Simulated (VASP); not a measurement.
An input for the unnamed code (written as the equivalent of a VASP run, and not itself run):

Unnamed-code input:
```yaml
crystal:
  lattice:
    - [0.0000000, 3.2249076, 3.2249076]
    - [3.2249076, 0.0000000, 3.2249076]
    - [3.2249076, 3.2249076, 0.0000000]
  atoms:
    - { symbol: Li, position: [0.2500000, 0.2500000, 0.2500000] }
    - { symbol: Li, position: [0.7500000, 0.7500000, 0.7500000] }
    - { symbol: Te, position: [0.0000000, 0.0000000, 0.0000000] }
kpoints:
  mp_grid: { grid: [6, 6, 6] }
hamiltonian:
  xc: pbesol
  pseudopotentials: { kind: paw }
scf:
  occupations: { method: gaussian, width: 0.05 }
  max_iter: 100
relax:
  max_steps: 60
  f_tol: 0.02
  cell: {}
output: { forces: true, stress: true, eigenvalues: true }
```

**Question.** Translate this input to VASP (INCAR, KPOINTS, POSCAR, choice of POTCAR).

**Answer.** Several could match; the one computed here: 
KPOINTS:
```
Regular mesh
0
Gamma
 6 6 6
0 0 0
```

### INCAR
```
# general
SYSTEM  = Li2Te
PREC    = Accurate
ENCUT   = 520
LREAL   = .FALSE.
LASPH   = .TRUE.   # aspherical one-centre terms

# electronic loop
EDIFF   = 1E-6
NELM    = 100   # most electronic steps
ALGO    = Normal
LMAXMIX = 4

# smearing
ISMEAR  = 0   # Gaussian
SIGMA   = 0.05

# functional
GGA     = PS   # PBEsol

# ions
IBRION  = 2
NSW     = 60   # most ionic steps
ISIF    = 3   # ions, shape and volume
EDIFFG  = -0.02   # ionic stop

# output
LWAVE   = .FALSE.
LCHARG  = .FALSE.
```

File POSCAR:
```
Li2Te
1
    0.0000000000     3.2249076298     3.2249076298
    3.2249076298     0.0000000000     3.2249076298
    3.2249076298     3.2249076298     0.0000000000
Li Te
2 1
Direct
  0.2500000000   0.2500000000   0.2500000000
  0.7500000000   0.7500000000   0.7500000000
  0.0000000000   0.0000000000   0.0000000000
```

POTCAR, in this order: Li_sv Te (PBE.64 set). Program: vasp_std.

What does not carry over: each code has its own PAW files, so the cut-off isn't converted (ENCUT is set for VASP's; basis.ecutwfc is left out, and the unnamed code then takes the one that its files recommend); the unnamed code stops its SCF on the density residual and VASP on the energy change (EDIFF).

The compound is Li2Te in the antifluorite structure. It was relaxed first. The start is the result of an earlier pass.
